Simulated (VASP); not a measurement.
# RbPd (Fm-3m) in VASP: reference runs

Aim: a first look at RbPd with PBE, on the cell as given.

Everything below comes from runs of VASP 6.6.1. Logs are shortened: lines on timing, memory, paths and dates and some standing lists are left out, and cuts for length are marked.

## (1) Starting point

Symmetry: Fm-3m, No. 225, cubic system. Conventional cell: a = 6.194 Å, b = 6.194 Å, c = 6.194 Å, α = 90.00°, β = 90.00°, γ = 90.00°. Rb (site symmetry m-3m) is surrounded by 6 Pd at 3.10 Å. Pd (site symmetry m-3m) has 6 Rb at 3.10 Å as nearest neighbours.

The cell was built by a generator and needn't be a form met in nature.

## (2) Single point, PBE

Contents of INCAR:

```
  PREC = Accurate
  ENCUT = 520
  EDIFF = 1E-7
  ISMEAR = -1
  SIGMA = 0.05
  LREAL = False
  LASPH = True
  NELM = 60
  ALGO = Normal
  ISIF = 2
  LWAVE = False
  LCHARG = False
  GGA = PE
  NBANDS = 16
```

Contents of KPOINTS:

```
regular mesh
0
Gamma
  8 8 8
```

Contents of POSCAR:

```
RbPd
1.0
    0.0000000000      3.0967619400      3.0967619400
    3.0967619400      0.0000000000      3.0967619400
    3.0967619400      3.0967619400      0.0000000000
Rb Pd
1 1
Direct
    0.5000000000      0.5000000000      0.5000000000
    0.0000000000      0.0000000000      0.0000000000
```

Potentials or basis: VASP PAW PBE potentials, release 64 (Rb_sv, Pd).

On the command line:

```
> cat potpaw_PBE.64/Rb_sv/POTCAR potpaw_PBE.64/Pd/POTCAR > POTCAR
> mpirun -np 1 vasp_std > vasp.out
```

OUTCAR:

```text
PREC = Accurate
   ENCUT = 520
   EDIFF = 1E-7
   ISMEAR = -1
   LREAL = False
   LASPH = True
   NELM = 60
   ISIF = 2
   GGA = PE

 ion  position               nearest neighbor table
   1  0.500  0.500  0.500-   2 3.10   2 3.10   2 3.10   2 3.10   2 3.10   2 3.10
   2  0.000  0.000  0.000-   1 3.10   1 3.10   1 3.10   1 3.10   1 3.10   1 3.10

  LATTYP: Found a face centered cubic cell.
 ALAT       =     6.1935238800

  Lattice vectors:

 A1 = (   0.0000000000,   3.0967619400,   3.0967619400)
 A2 = (   3.0967619400,   0.0000000000,   3.0967619400)
 A3 = (   3.0967619400,   3.0967619400,   0.0000000000)

Analysis of symmetry for initial positions (statically):
=====================================================================
 Subroutine PRICEL returns:
 Original cell was already a primitive cell.

 Routine SETGRP: Setting up the symmetry group for a
 face centered cubic supercell.

 Subroutine GETGRP returns: Found 48 space group operations
 (whereof 48 operations were pure point group operations)
 out of a pool of 48 trial point group operations.

The static configuration has the point symmetry O_h .

Analysis of symmetry for dynamics (positions and initial velocities):
=====================================================================
 Subroutine PRICEL returns:
 Original cell was already a primitive cell.

 Routine SETGRP: Setting up the symmetry group for a
 face centered cubic supercell.

 Subroutine GETGRP returns: Found 48 space group operations
 (whereof 48 operations were pure point group operations)
 out of a pool of 48 trial point group operations.

The dynamic configuration has the point symmetry O_h .

 Subroutine INISYM returns: Found 48 space group operations
 (whereof 48 operations are pure point group operations),
 and found     1 'primitive' translations

----------------------------------------------------------------------------------------

                                     Primitive cell

  volume of cell :      59.3955

  direct lattice vectors                    reciprocal lattice vectors
     0.000000000  3.096761940  3.096761940    -0.161458972  0.161458972  0.161458972
     3.096761940  0.000000000  3.096761940     0.161458972 -0.161458972  0.161458972
     3.096761940  3.096761940  0.000000000     0.161458972  0.161458972 -0.161458972

[... 81 lines left out ...]
   ENCUT  =  520.0 eV  38.22 Ry    6.18 a.u.   8.14  8.14  8.14*2*pi/ulx,y,z
   NELM   =     60;   NELMIN=  2; NELMDL= -5     # of ELM steps
   EDIFF  = 0.1E-06   stopping-criterion for ELM
   LREAL  =      F    real-space projection
   EDIFFG = 0.1E-05   stopping-criterion for IOM
   NSW    =      0    number of steps for IOM
   IBRION =     -1    ionic relax: 0-MD 1-quasi-New 2-CG
   NFREE  =      0    steps in history (QN), initial steepest desc. (CG)
   ISIF   =      2    stress and relaxation
   ISYM   =      2    0-nonsym 1-usesym 2-fastsym
   POTIM  = 0.5000    time-step for ionic-motion
   TEBEG  =    0.0;   TEEND  =   0.0 temperature during run
   PSTRESS=    0.0 pullay stress
   NELECT =      19.0000    total number of electrons
   NUPDOWN=      -1.0000    fix difference up-down
   EMIN   =  10.00;   EMAX   =-10.00  energy-range for DOS
   EFERMI =   0.00;   METHOD = LEGACY
   ISMEAR =    -1;   SIGMA  =   0.05  broadening in eV -4-tet -1-fermi 0-gaus
   EFERMI_NEDOS =   21; number of points for ismear=-14 and -15
   IALGO  =     38    algorithm
   IMIX   =      4    mixing-type and parameters
     AMIX     =   0.40;   BMIX     =  1.00
     AMIX_MAG =   1.60;   BMIX_MAG =  1.00
  volume/ion in A,a.u.               =      29.70       200.41
  Fermi-wavevector in a.u.,A,eV,Ry     =   1.119631  2.115796 17.055901  1.253573
  Thomas-Fermi vector in A             =   2.256271
   LORBIT       =      0    0 simple, 1 ext, 2 COOP (PROOUT), +10 PAW based schemes
   GGA     = PE    functional components
   LHFCALC =     F    Hartree Fock is set to
   AEXX    =    0.0000 exact exchange contribution
   IVDW    =     0    specifies the selected vdW correction
   LEPSILON=     F    determine dielectric tensor
   LRPA    =     F    only Hartree local field effects (RPA)
 non-spin polarized calculation
  energy-cutoff  :      520.00
  volume of cell :       59.40
 maximum number of plane-waves:      1639
 NGX is ok and might be reduce to    36
   NGX = 17   NGY = 17   NGZ = 17

 number of electron      19.0000000 magnetization

 Free energy of the ion-electron system (eV)
  ---------------------------------------------------
  ext. energy  EPLUGINS =         0.00000000
  ---------------------------------------------------
  free energy    TOTEN  =        -4.70339647 eV

  energy without entropy =       -4.68855319  energy(sigma->0) =       -4.69597483

 E-fermi :   2.7014     XC(G=0):  -8.9706

 val. band max:        2.6856772720   @ k =  -0.3750   0.5000   0.1250
 cond. band min:       2.7293205101   @ k =   0.5000   0.2500   0.1250
 fundamental gap:      0.0436432381
 Fermi energy:         2.7014184365

 k-point     1 :       0.0000    0.0000    0.0000
  band No.  band energies     occupation
      1     -24.2063      2.00000
      2      -8.2200      2.00000
      3      -8.2200      2.00000
      4      -8.2200      2.00000
      5      -0.1362      2.00000
      6       0.9182      2.00000
[... 433 lines left out ...]
      3      -8.4286      2.00000
      4      -8.3650      2.00000
      5       1.0851      2.00000
      6       1.1599      2.00000
[... 8 lines left out ...]
     15      10.8171      0.00000
     16      11.5264      0.00000

 [... further k-points ...]

------------------------ aborting loop because EDIFF is reached ----------------------------------------

  FORCE on cell =-STRESS in cart. coord.  units (eV):
  Direction    XX          YY          ZZ          XY          YZ          ZX
  --------------------------------------------------------------------------------------
  -------------------------------------------------------------------------------------
  Total        1.4719649      1.4719649      1.4719649     -0.0000000     -0.0000000      0.0000000
  in kB       39.7058580     39.7058580     39.7058580     -0.0000000     -0.0000000      0.0000000
  external PRESSURE =      39.7058580 kB  Pullay stress =       0.0000000 kB

 VOLUME and BASIS-vectors are now :
 -----------------------------------------------------------------------------
  energy-cutoff  :      520.00
  volume of cell :       59.40
      direct lattice vectors                 reciprocal lattice vectors
     0.000000000  3.096761940  3.096761940    -0.161458972  0.161458972  0.161458972
     3.096761940  0.000000000  3.096761940     0.161458972 -0.161458972  0.161458972
     3.096761940  3.096761940  0.000000000     0.161458972  0.161458972 -0.161458972

 POSITION                                       TOTAL-FORCE (eV/Angst)
 -----------------------------------------------------------------------------------
      3.09676      3.09676      3.09676        -0.000000     -0.000000     -0.000000
      0.00000      0.00000      0.00000         0.000000      0.000000      0.000000
 -----------------------------------------------------------------------------------
    total drift:                                0.000000      0.000000      0.000000

  FREE ENERGIE OF THE ION-ELECTRON SYSTEM (eV)
  ---------------------------------------------------
  free  energy   TOTEN  =        -4.7033964708 eV

  energy  without entropy=       -4.6885531872  energy(sigma->0) =       -4.69597483
```

OSZICAR:

```text
N       E                     dE             d eps       ncg     rms          rms(c)
DAV:   1     0.992452225405E+02    0.99245E+02   -0.82963E+03   928   0.101E+03
DAV:   2    -0.771148809869E+00   -0.10002E+03   -0.92614E+02  1168   0.221E+02
DAV:   3    -0.494427504053E+01   -0.41731E+01   -0.41592E+01  1416   0.431E+01
DAV:   4    -0.500729790565E+01   -0.63023E-01   -0.63003E-01  1248   0.409E+00
DAV:   5    -0.500959622051E+01   -0.22983E-02   -0.22983E-02  1376   0.485E-01    0.484E+00
DAV:   6    -0.472826987162E+01    0.28133E+00   -0.13297E+00  1152   0.781E+00    0.412E+00
DAV:   7    -0.470862501843E+01    0.19645E-01   -0.11554E-01  1040   0.248E+00    0.237E+00
DAV:   8    -0.470333281985E+01    0.52922E-02   -0.14011E-02  1312   0.860E-01    0.353E-01
DAV:   9    -0.470341344065E+01   -0.80621E-04   -0.13830E-03  1168   0.288E-01    0.899E-02
DAV:  10    -0.470339060072E+01    0.22840E-04   -0.30815E-04  1192   0.120E-01    0.204E-02
DAV:  11    -0.470339578420E+01   -0.51835E-05   -0.17612E-05  1272   0.296E-02    0.972E-03
DAV:  12    -0.470339634634E+01   -0.56214E-06   -0.16481E-06  1280   0.802E-03    0.230E-03
DAV:  13    -0.470339646947E+01   -0.12313E-06   -0.31430E-07  1120   0.463E-03    0.160E-03
DAV:  14    -0.470339647084E+01   -0.13733E-08   -0.74528E-08   680   0.211E-03
   1 F= -.47033965E+01 E0= -.46959748E+01  d E =-.148433E-01
```

stdout:

```text
POSCAR found type information on POSCAR RbPd
 POSCAR found :  2 types and       2 ions
 scaLAPACK will be used
 LDA part: xc-table for (Slater+PW92), standard interpolation
 POSCAR, INCAR and KPOINTS ok, starting setup
 FFT: planning ... GRIDC
 FFT: planning ... GRID_SOFT
 FFT: planning ... GRID
 WAVECAR not read
 entering main loop
```

Run time: 37 s. Hardware: 1 thread of Intel Xeon Platinum 8488C (Sapphire Rapids), shared host; peak memory 0.2 GiB.

What came out:

| Property | Result |
| --- | --- |
| Free energy | -4.7034 eV |
| Pressure | 4.0 GPa |
| Band gap on the k mesh | none (metal or under the smearing width) |

Levels at points of the mesh, in eV from the Fermi level:
| k point | band 7 | band 8 | band 9 | band 10 | band 11 | band 12 | band 13 | band 14 |
| --- | --- | --- | --- | --- | --- | --- | --- | --- |
| (0.00, 0.00, 0.00) | -1.78 | -1.76 | -1.76 | -1.76 | 6.43 | 6.43 | 6.43 | 8.19 |
| (0.50, 0.00, 0.00) | -1.40 | -1.17 | -1.17 | 0.49 | 1.04 | 3.95 | 3.95 | 8.25 |
| (0.50, 0.50, 0.00) | -1.58 | -1.22 | -1.22 | -0.26 | 2.68 | 4.56 | 6.01 | 6.01 |
